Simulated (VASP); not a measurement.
Energy against volume of TaC (rock salt). Level of theory: PBE GGA with D3 dispersion (zero damping), VASP's PBE PAW potentials (set 64) (plane waves; VASP). Numerical set-up: 520 eV cut-off, 14×14×14 Γ-centred mesh, first-order Methfessel-Paxton smearing of 0.10 eV, potentials Ta_pv C.

| V (Å³/atom) | E (eV/atom) |
|---|---|
| 10.374 | -11.40010 |
| 10.705 | -11.43593 |
| 11.036 | -11.44722 |
| 11.367 | -11.43750 |

Q: Fit these four points and predict the energy of the run at 11.698 Å³/atom.

A: A cubic in V^(−2/3), the third-order Birch-Murnaghan form, passes through the four points with V0 = 11.04 Å³/atom and B0 = 338 GPa, and gives -11.4097 eV/atom there. The run gave -11.4098 eV/atom, -0.0 meV/atom from the fit; all five points give B0 = 338 GPa.

The compound is TaC in the rock salt structure. It was relaxed first.
